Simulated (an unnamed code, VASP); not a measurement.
## Cu2AgGeSe4: VASP beside the unnamed code

Contents of POSCAR:

```
Cu2AgGeSe4
1.0
    0.0000000000      5.6808900000      0.0000000000
    5.6808900000      0.0000000000      0.0000000000
    2.8404450000      2.8404450000     -5.4619340000
Ge Cu Se Ag
1 2 4 1
Direct
    0.5000000000      0.5000000000      0.0000000000
    0.2500000000      0.7500000000      0.5000000000
    0.7500000000      0.2500000000      0.5000000000
    0.4042000000      0.4042000000      0.7326000000
    0.5958000000      0.1368000000      0.2674000000
    0.8632000000      0.8632000000      0.7326000000
    0.1368000000      0.5958000000      0.2674000000
    0.0000000000      0.0000000000      0.0000000000
```

Contents of INCAR.step1:

```
ALGO = Normal ; EDIFF = 1E-4
ENCUT = 520 ; GGA = PE
ISMEAR = 1 ; LASPH = True
LCHARG = False ; LREAL = False
LWAVE = True ; NBANDS = 46
NELM = 80 ; PREC = Accurate
SIGMA = 0.0167
```

The input INCAR.step2:

```
ALGO = Normal ; EDIFF = 1E-7
ENCUT = 520 ; ISIF = 2
ISMEAR = 1 ; ISTART = 1
LASPH = True ; LCHARG = False
LMIXTAU = True ; LREAL = False
LWAVE = False ; METAGGA = R2SCAN
NBANDS = 46 ; NELM = 80
PREC = Accurate ; SIGMA = 0.0167
```

KPOINTS

```
k-points
0
Gamma
  4 4 4
```

Input for the unnamed code:

```yaml
crystal:
  lattice:
    - [0.0, 5.68089, 0.0]
    - [5.68089, 0.0, 0.0]
    - [2.840445, 2.840445, -5.461934]
  atoms:
    - { symbol: Ge, position: [0.5, 0.5, 0.0] }
    - { symbol: Cu, position: [0.25, 0.75, 0.5] }
    - { symbol: Cu, position: [0.75, 0.25, 0.5] }
    - { symbol: Se, position: [0.4042, 0.4042, 0.7326] }
    - { symbol: Se, position: [0.5958, 0.1368, 0.2674] }
    - { symbol: Se, position: [0.8632, 0.8632, 0.7326] }
    - { symbol: Se, position: [0.1368, 0.5958, 0.2674] }
    - { symbol: Ag, position: [0.0, 0.0, 0.0] }
  symmetry: { tolerance: 0.0003 }
kpoints:
  mp_grid: { grid: [4, 4, 4], shift: [0, 0, 0] }
magnetization:
  spin_polarized: false
scf:
  occupations: { method: cold, width: 0.0167 }
  algorithm: direct_min
hamiltonian:
  pseudopotentials: { kind: paw }
  xc: r2scan
basis:
  ecutwfc: 500
  xc_grid: 4
output:
  forces: true
  stress: true
  eigenvalues: true
  write_density: true
  write_potential: true
  elf: true
  volumetric_format: npy
```

The cell was built by a generator and needn't be a form met in nature.

Alike in both runs: task single point; functional r2SCAN; k mesh 4 × 4 × 4; no spin polarisation.

```csv
,VASP,unnamed code
version,VASP 6.6.1,unnamed code
potentials or method,"VASP PAW PBE potentials, release 64 (Ge_d, Cu, Se, Ag)",PAW plane waves
plane-wave cutoff (eV),520,500
occupations,"methfessel-paxton of order 1, width 0.0167 eV","cold, width 0.0167 eV"
valence electrons in the cell,71,135
```

|  | VASP | unnamed code | unnamed code less VASP |
| --- | --- | --- | --- |
| gap on the k mesh at the Fermi level (eV) | none | none | - |
| pressure (GPa) | 1.8 | 1.8 | -0.02 |
| largest component of the traceless stress (GPa) | 0.72 | 0.71 | -0.008 |
| rms of the force components (eV/Å) | 0.193 | 0.189 | -0.0033 |

Atom by atom the forces differ by 0.006 eV/Å (rms over components). A gap of «none» marks a metal or a gap that the smearing closes. The two sets of potentials don't hold the same shells in valence.

Caveats: the PAW data sets were made with another functional, which shifts forces and pressure a little (VASP); the run has no spin polarisation. With open d or f shells a metallic result of r2SCAN can be an artefact of self-interaction; +U or a hybrid may open a gap.
